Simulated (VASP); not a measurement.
Computed with r2SCAN meta-GGA, VASP's PBE PAW potentials (set 64) (plane waves; VASP).

VASP ran on this input.

### POSCAR
```
VSi2
1
    4.5146011512     0.0000000000     0.0000000000
   -2.2573005756     3.9097588924     0.0000000000
    0.0000000000     0.0000000000     6.3195805384
V Si
3 6
Direct
  0.0000000000   0.5000000000   0.3333330000
  0.5000000000   0.0000000000   0.0000000000
  0.5000000000   0.5000000000   0.6666670000
  0.8368069090   0.6736138180   0.0000000000
  0.1631930910   0.8368069090   0.6666670000
  0.3263861820   0.1631930910   0.3333330000
  0.1631930910   0.3263861820   0.0000000000
  0.8368069090   0.1631930910   0.6666670000
  0.6736138180   0.8368069090   0.3333330000
```

### KPOINTS
```
Automatic mesh
0
Gamma
7 7 5
0 0 0
```

### INCAR
```
! general
SYSTEM  = VSi2
PREC    = Accurate
ENCUT   = 400
LREAL   = .FALSE.
LASPH   = .TRUE.

! electronic loop
EDIFF   = 1E-6
NELM    = 100
ALGO    = Normal
LMAXMIX = 4
LMIXTAU = .TRUE.

! smearing
ISMEAR  = 1
SIGMA   = 0.1

! functional
METAGGA = R2SCAN

! spin
ISPIN   = 2

! ions
IBRION  = 2
NSW     = 60
ISIF    = 3
EDIFFG  = -0.02

! output
LWAVE   = .FALSE.
LCHARG  = .FALSE.
LORBIT  = 10
```

POTCAR, in this order: V_sv Si (PBE.64 set). Program: vasp_std. The INCAR's line for the spin-polarised start is left out here.

The resulting files:

File OSZICAR:
```
       N       E                     dE             d eps       ncg     rms          rms(c)
DAV:   1     0.594816529250E+03    0.59482E+03   -0.30519E+04  4016   0.144E+03
DAV:   2    -0.603380196271E+02   -0.65515E+03   -0.64123E+03  3612   0.478E+02
DAV:   3    -0.116013296412E+03   -0.55675E+02   -0.53363E+02  4558   0.123E+02
DAV:   4    -0.117773310694E+03   -0.17600E+01   -0.17339E+01  4392   0.221E+01
DAV:   5    -0.117802550469E+03   -0.29240E-01   -0.29092E-01  4366   0.298E+00    0.492E+01
DAV:   6    -0.106873645391E+03    0.10929E+02   -0.14688E+02  4763   0.811E+01    0.195E+01
DAV:   7    -0.100204458042E+03    0.66692E+01   -0.71370E+01  4564   0.521E+01    0.148E+01
DAV:   8    -0.977887855290E+02    0.24157E+01   -0.63028E+00  4561   0.144E+01    0.267E+00
DAV:   9    -0.991597165570E+02   -0.13709E+01   -0.13232E+00  4265   0.738E+00    0.112E+00
DAV:  10    -0.991658731898E+02   -0.61566E-02   -0.22878E-01  3994   0.383E+00    0.386E-01
DAV:  11    -0.991345985966E+02    0.31275E-01   -0.39806E-02  4067   0.150E+00    0.328E-01
DAV:  12    -0.991631996537E+02   -0.28601E-01   -0.20343E-02  4345   0.802E-01    0.151E-01
DAV:  13    -0.991668111058E+02   -0.36115E-02   -0.90495E-03  3982   0.717E-01    0.882E-02
DAV:  14    -0.991670673991E+02   -0.25629E-03   -0.32821E-03  4027   0.398E-01    0.592E-02
DAV:  15    -0.991676523163E+02   -0.58492E-03   -0.63362E-04  4432   0.121E-01    0.418E-02
DAV:  16    -0.991678089368E+02   -0.15662E-03   -0.80839E-05  4457   0.605E-02    0.344E-02
DAV:  17    -0.991678822852E+02   -0.73348E-04   -0.20237E-04  4320   0.638E-02    0.285E-02
DAV:  18    -0.991679560634E+02   -0.73778E-04   -0.13320E-03  4299   0.157E-01    0.201E-02
DAV:  19    -0.991679138487E+02    0.42215E-04   -0.75297E-05  4121   0.625E-02    0.132E-02
DAV:  20    -0.991679577900E+02   -0.43941E-04   -0.99309E-05  4400   0.486E-02    0.624E-03
DAV:  21    -0.991679921753E+02   -0.34385E-04   -0.21033E-05  4106   0.332E-02    0.297E-03
DAV:  22    -0.991679931287E+02   -0.95340E-06   -0.22064E-06  2880   0.803E-03
   1 F= -.99167993E+02 E0= -.99168189E+02  d E =-.991680E+02  mag=     0.6306
       N       E                     dE             d eps       ncg     rms          rms(c)
DAV:   1    -0.993498917427E+02   -0.18190E+00   -0.37709E+00  4226   0.182E+01    0.493E+00
DAV:   2    -0.993188927805E+02    0.30999E-01   -0.40973E+00  4619   0.126E+01    0.337E+00
DAV:   3    -0.991709287232E+02    0.14796E+00   -0.10945E+00  4536   0.594E+00    0.547E-01
DAV:   4    -0.991692446782E+02    0.16840E-02   -0.20103E-02  4299   0.916E-01    0.167E-01
DAV:   5    -0.991686052019E+02    0.63948E-03   -0.30164E-03  4101   0.448E-01    0.141E-01
DAV:   6    -0.991689534094E+02   -0.34821E-03   -0.82733E-04  4030   0.228E-01    0.617E-02
DAV:   7    -0.991689982379E+02   -0.44828E-04   -0.13776E-04  4497   0.784E-02    0.232E-02
DAV:   8    -0.991689965784E+02    0.16595E-05   -0.34368E-05  4114   0.453E-02    0.103E-02
DAV:   9    -0.991689976032E+02   -0.10248E-05   -0.17745E-05  4130   0.285E-02    0.528E-03
DAV:  10    -0.991690031211E+02   -0.55179E-05   -0.57159E-06  3731   0.153E-02    0.320E-03
DAV:  11    -0.991690029391E+02    0.18203E-06   -0.12969E-06  2670   0.583E-03
   2 F= -.99169003E+02 E0= -.99169011E+02  d E =-.100981E-02  mag=     0.6024
       N       E                     dE             d eps       ncg     rms          rms(c)
DAV:   1    -0.992092419557E+02   -0.40239E-01   -0.79060E-01  4111   0.830E+00    0.226E+00
DAV:   2    -0.991989882367E+02    0.10254E-01   -0.76447E-01  4589   0.550E+00    0.147E+00
DAV:   3    -0.991724852301E+02    0.26503E-01   -0.21522E-01  4541   0.267E+00    0.287E-01
DAV:   4    -0.991717480134E+02    0.73722E-03   -0.48283E-03  4150   0.494E-01    0.779E-02
DAV:   5    -0.991717708071E+02   -0.22794E-04   -0.41966E-04  4118   0.171E-01    0.705E-02
DAV:   6    -0.991717257353E+02    0.45072E-04   -0.22017E-04  3966   0.116E-01    0.240E-02
DAV:   7    -0.991717769919E+02   -0.51257E-04   -0.24635E-05  4523   0.317E-02    0.137E-02
DAV:   8    -0.991717789568E+02   -0.19649E-05   -0.14623E-05  4184   0.301E-02    0.403E-03
DAV:   9    -0.991717782847E+02    0.67212E-06   -0.33793E-06  3340   0.137E-02
   3 F= -.99171778E+02 E0= -.99171869E+02  d E =-.378516E-02  mag=     0.6126
       N       E                     dE             d eps       ncg     rms          rms(c)
DAV:   1    -0.991734377264E+02   -0.16588E-02   -0.58271E-02  3692   0.209E+00    0.295E-01
DAV:   2    -0.991725655640E+02    0.87216E-03   -0.72628E-03  4591   0.606E-01    0.159E-01
DAV:   3    -0.991724265856E+02    0.13898E-03   -0.23520E-03  4551   0.291E-01    0.954E-02
DAV:   4    -0.991723520040E+02    0.74582E-04   -0.54729E-04  4524   0.169E-01    0.234E-02
DAV:   5    -0.991723650861E+02   -0.13082E-04   -0.58071E-05  4272   0.508E-02    0.128E-02
DAV:   6    -0.991723675778E+02   -0.24917E-05   -0.16778E-05  4292   0.227E-02    0.108E-02
DAV:   7    -0.991723817807E+02   -0.14203E-04   -0.31486E-05  3934   0.241E-02    0.823E-03
DAV:   8    -0.991723870410E+02   -0.52602E-05   -0.30826E-05  4112   0.243E-02    0.605E-03
DAV:   9    -0.991723935753E+02   -0.65343E-05   -0.70685E-05  4297   0.363E-02    0.374E-03
DAV:  10    -0.991723930500E+02    0.52524E-06   -0.15884E-05  4288   0.171E-02    0.242E-03
DAV:  11    -0.991723922576E+02    0.79248E-06   -0.29649E-06  3232   0.832E-03
   4 F= -.99172392E+02 E0= -.99172269E+02  d E =-.613973E-03  mag=     0.5268
```

**OUTCAR**
```
------------------------ aborting loop because EDIFF is reached ----------------------------------------
  FORCE on cell =-STRESS in cart. coord.  units (eV):
  Direction    XX          YY          ZZ          XY          YZ          ZX
  --------------------------------------------------------------------------------------
  Total       -0.0381827     -0.0381827      0.0323019      0.0000000     -0.0000000     -0.0000000
  in kB       -0.5447023     -0.5447022      0.4608097      0.0000000     -0.0000000     -0.0000000
  external PRESSURE =      -0.2095316 kB  Pullay stress =       0.0000000 kB
  volume of cell :      112.31
      direct lattice vectors                 reciprocal lattice vectors
     4.529901364  0.000000000 -0.000000000     0.220755359  0.127453179  0.000000000
    -2.264950682  3.923009261 -0.000000000    -0.000000000  0.254906357  0.000000000
    -0.000000000 -0.000000000  6.319890129     0.000000000  0.000000000  0.158230599
 POSITION                                       TOTAL-FORCE (eV/Angst)
 -----------------------------------------------------------------------------------
      3.39743      1.96150      2.10663         0.000000      0.000000     -0.000000
     -0.00000      3.92301     -0.00000         0.000000      0.000000     -0.000000
      1.13248      1.96150      4.21326         0.000000      0.000000      0.000000
      2.26495      2.64657     -0.00000         0.000000      0.017688     -0.000000
     -1.15953      3.28479      4.21326        -0.015319      0.008844     -0.000000
      1.10542      0.63822      2.10663        -0.015319     -0.008844      0.000000
     -0.00000      1.27643     -0.00000         0.000000     -0.017688     -0.000000
      3.42448      0.63822      4.21326         0.015319     -0.008844     -0.000000
      1.15953      3.28479      2.10663         0.015319      0.008844     -0.000000
 -----------------------------------------------------------------------------------
    total drift:                                0.000000     -0.000000     -0.005427
  FREE ENERGIE OF THE ION-ELECTRON SYSTEM (eV)
  ---------------------------------------------------
  free  energy   TOTEN  =       -99.1723922576 eV

  energy  without entropy=      -99.1720227095  energy(sigma->0) =      -99.17226907

 total charge

# of ion       s       p       d       tot
------------------------------------------
    1        2.234   6.246   3.228  11.709
    2        2.234   6.246   3.228  11.709
    3        2.234   6.246   3.228  11.709
    4        0.741   0.915   0.000   1.656
    5        0.741   0.915   0.000   1.656
    6        0.741   0.915   0.000   1.656
    7        0.741   0.915   0.000   1.656
    8        0.741   0.915   0.000   1.656
    9        0.741   0.915   0.000   1.656
--------------------------------------------------
tot         11.152  24.230   9.684  45.065

 magnetization (x)

# of ion       s       p       d       tot
------------------------------------------
    1        0.002   0.003   0.172   0.176
    2        0.002   0.003   0.172   0.176
    3        0.002   0.003   0.172   0.176
    4       -0.003  -0.004   0.000  -0.007
    5       -0.003  -0.004   0.000  -0.007
    6       -0.003  -0.004   0.000  -0.007
    7       -0.003  -0.004   0.000  -0.007
    8       -0.003  -0.004   0.000  -0.007
    9       -0.003  -0.004   0.000  -0.007
--------------------------------------------------
tot         -0.012  -0.015   0.517   0.490

 reached required accuracy - stopping structural energy minimisation
```
(Selected blocks of OUTCAR.)

### CONTCAR
```
VSi2
   1.00000000000000
     4.5299013637539529    0.0000000000000000   -0.0000000000000000
    -2.2649506818769765    3.9230092611639265   -0.0000000000000000
    -0.0000000000000000   -0.0000000000000000    6.3198901289539000
  V               Si
     3     6
Direct
     1.0000000000000000    0.5000000000000000    0.3333330000000032
     0.5000000000000000    1.0000000000000000    0.0000000000000000
     0.5000000000000000    0.5000000000000000    0.6666669999999968
     0.8373143717015332    0.6746287434030592    0.0000000000000000
     0.1626856282981877    0.8373143717015332    0.6666669999999968
     0.3253712565966616    0.1626856282984668    0.3333330000000032
     0.1626856282984668    0.3253712565969407    0.0000000000000000
     0.8373143717018123    0.1626856282984668    0.6666669999999968
     0.6746287434033383    0.8373143717015332    0.3333330000000032
```

The run has a spin-polarised start.

The structure comes from a computed database's VSi2 entry (P6_422); how it stands against other phases isn't given here. This run relaxes it. Symmetry was kept, so distortions that lower it aren't found. The start is the result of an earlier pass.
